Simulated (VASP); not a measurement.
All values below come from PBE GGA, VASP's PBE PAW potentials (set 64) (plane waves; VASP).

A VASP calculation is set up with these files.

File POSCAR:
```
EuO
1.0
  0.0000000000   2.6214000000   2.6214000000
  2.6214000000   0.0000000000   2.6214000000
  2.6214000000   2.6214000000   0.0000000000
Eu O
1 1
direct
 -0.0133516442   0.0133516442   0.0324254215
  0.5000000000   0.5000000000   0.5000000000
```

**INCAR**
```
SYSTEM = EuO
PREC = Accurate
ENCUT = 520
EDIFF = 1E-6
NELM = 100
ALGO = Normal
LREAL = .FALSE.
LASPH = .TRUE.
ISMEAR = 0
SIGMA = 0.05
GGA = PE
LMAXMIX = 6
LWAVE = .FALSE.
LCHARG = .FALSE.
ISIF = 2
IBRION = 2
NSW = 40
EDIFFG = -0.01
```

### KPOINTS
```
Automatic mesh
0
Gamma
7 7 7
0 0 0
```

POTCAR, in this order: Eu_2 O (PBE.64 set). Program: vasp_std.

The resulting files:

**OSZICAR**
```
       N       E                     dE             d eps       ncg     rms          rms(c)
DAV:   1     0.974487677842E+02    0.97449E+02   -0.61558E+03  2248   0.119E+03
DAV:   2    -0.447306399233E+01   -0.10192E+03   -0.95872E+02  3458   0.326E+02
DAV:   3    -0.147744796240E+02   -0.10301E+02   -0.10048E+02  3471   0.102E+02
DAV:   4    -0.149483428943E+02   -0.17386E+00   -0.17337E+00  3452   0.115E+01
DAV:   5    -0.149504621716E+02   -0.21193E-02   -0.21187E-02  3275   0.102E+00    0.127E+01
DAV:   6    -0.131456892914E+02    0.18048E+01   -0.14613E+01  3524   0.284E+01    0.130E+01
DAV:   7    -0.129908455739E+02    0.15484E+00   -0.85515E-01  3485   0.799E+00    0.751E+00
DAV:   8    -0.129960323097E+02   -0.51867E-02   -0.89737E-02  3446   0.419E+00    0.631E-01
DAV:   9    -0.129954570441E+02    0.57527E-03   -0.33905E-03  2934   0.686E-01    0.108E-01
DAV:  10    -0.129960497427E+02   -0.59270E-03   -0.84614E-04  3329   0.335E-01    0.644E-02
DAV:  11    -0.129960854070E+02   -0.35664E-04   -0.19990E-04  3567   0.164E-01    0.186E-02
DAV:  12    -0.129960926368E+02   -0.72298E-05   -0.21798E-05  2545   0.437E-02    0.352E-03
DAV:  13    -0.129960928686E+02   -0.23183E-06   -0.23303E-06  2764   0.137E-02
   1 F= -.12996093E+02 E0= -.12996093E+02  d E =-.129961E+02
       N       E                     dE             d eps       ncg     rms          rms(c)
DAV:   1    -0.129961946642E+02   -0.10203E-03   -0.36978E-02  2552   0.196E+00    0.482E-02
DAV:   2    -0.129963124318E+02   -0.11777E-03   -0.12386E-03  3151   0.415E-01    0.320E-02
DAV:   3    -0.129963090015E+02    0.34303E-05   -0.18144E-05  3088   0.611E-02    0.183E-02
DAV:   4    -0.129963080843E+02    0.91722E-06   -0.77181E-06  2917   0.374E-02
   2 F= -.12996308E+02 E0= -.12996308E+02  d E =-.215216E-03
       N       E                     dE             d eps       ncg     rms          rms(c)
DAV:   1    -0.129958425209E+02    0.46648E-03   -0.33342E-01  2533   0.590E+00    0.144E-01
DAV:   2    -0.129969006561E+02   -0.10581E-02   -0.11126E-02  3134   0.124E+00    0.951E-02
DAV:   3    -0.129968698600E+02    0.30796E-04   -0.15832E-04  3120   0.179E-01    0.542E-02
DAV:   4    -0.129968622969E+02    0.75631E-05   -0.69538E-05  3057   0.112E-01    0.775E-03
DAV:   5    -0.129968627939E+02   -0.49700E-06   -0.13401E-05  2607   0.448E-02    0.480E-03
DAV:   6    -0.129968628228E+02   -0.28860E-07   -0.34322E-07  1331   0.725E-03
   3 F= -.12996863E+02 E0= -.12996863E+02  d E =-.769954E-03
       N       E                     dE             d eps       ncg     rms          rms(c)
DAV:   1    -0.129935100439E+02    0.33528E-02   -0.13316E+00  2501   0.118E+01    0.276E-01
DAV:   2    -0.129977861175E+02   -0.42761E-02   -0.44934E-02  3137   0.249E+00    0.183E-01
DAV:   3    -0.129976658350E+02    0.12028E-03   -0.64097E-04  3083   0.359E-01    0.107E-01
DAV:   4    -0.129976319039E+02    0.33931E-04   -0.28906E-04  3013   0.231E-01    0.155E-02
DAV:   5    -0.129976344689E+02   -0.25651E-05   -0.55090E-05  2651   0.853E-02    0.105E-02
DAV:   6    -0.129976343346E+02    0.13433E-06   -0.15545E-06  1718   0.184E-02
   4 F= -.12997634E+02 E0= -.12997634E+02  d E =-.154147E-02
       N       E                     dE             d eps       ncg     rms          rms(c)
DAV:   1    -0.129815718448E+02    0.16063E-01   -0.53212E+00  2510   0.236E+01    0.529E-01
DAV:   2    -0.129989164410E+02   -0.17345E-01   -0.18212E-01  3111   0.501E+00    0.353E-01
DAV:   3    -0.129984551209E+02    0.46132E-03   -0.26710E-03  3088   0.711E-01    0.212E-01
DAV:   4    -0.129982925472E+02    0.16257E-03   -0.11798E-03  3028   0.471E-01    0.334E-02
DAV:   5    -0.129983079138E+02   -0.15367E-04   -0.19925E-04  2634   0.153E-01    0.235E-02
DAV:   6    -0.129983051600E+02    0.27537E-05   -0.10803E-05  3391   0.562E-02    0.461E-03
DAV:   7    -0.129983051945E+02   -0.34487E-07   -0.25910E-06  2160   0.189E-02
   5 F= -.12998305E+02 E0= -.12998305E+02  d E =-.221233E-02
```

File OUTCAR:
```
------------------------ aborting loop because EDIFF is reached ----------------------------------------
  FORCE on cell =-STRESS in cart. coord.  units (eV):
  Direction    XX          YY          ZZ          XY          YZ          ZX
  --------------------------------------------------------------------------------------
  Total       -2.7149303     -2.7107221     -2.7210918      0.0012127      0.0000000      0.0000000
  in kB     -120.7367213   -120.5495812   -121.0107341      0.0539300      0.0000000      0.0000000
  external PRESSURE =    -120.7656788 kB  Pullay stress =       0.0000000 kB
  volume of cell :       36.03
      direct lattice vectors                 reciprocal lattice vectors
     0.000000000  2.621400000  2.621400000    -0.190737774  0.190737774  0.190737774
     2.621400000  0.000000000  2.621400000     0.190737774 -0.190737774  0.190737774
     2.621400000  2.621400000  0.000000000     0.190737774  0.190737774 -0.190737774
  FREE ENERGIE OF THE ION-ELECTRON SYSTEM (eV)
  ---------------------------------------------------
  free  energy   TOTEN  =       -12.9983051945 eV

  energy  without entropy=      -12.9983051945  energy(sigma->0) =      -12.99830519

 reached required accuracy - stopping structural energy minimisation
```
(Selected blocks of OUTCAR.)

**CONTCAR**
```
EuO
   1.00000000000000
     0.0000000000000000    2.6214000000000000    2.6214000000000000
     2.6214000000000000    0.0000000000000000    2.6214000000000000
     2.6214000000000000    2.6214000000000000    0.0000000000000000
  Eu              O
     1     1
Direct
     0.9939002397213055    0.0060997602786946    0.0206984847341674
     0.4927481160786945    0.5072518839213056    0.5117269367658337
```

The 4f electrons are frozen in the core of the lanthanide potential, so 4f levels, which can set the real gap, and their magnetism are missing.

The compound is EuO in the rock salt structure. In the starting cell atoms are displaced from their ideal sites. This run relaxes the ions in a fixed cell. Symmetry was kept, so distortions that lower it aren't found.
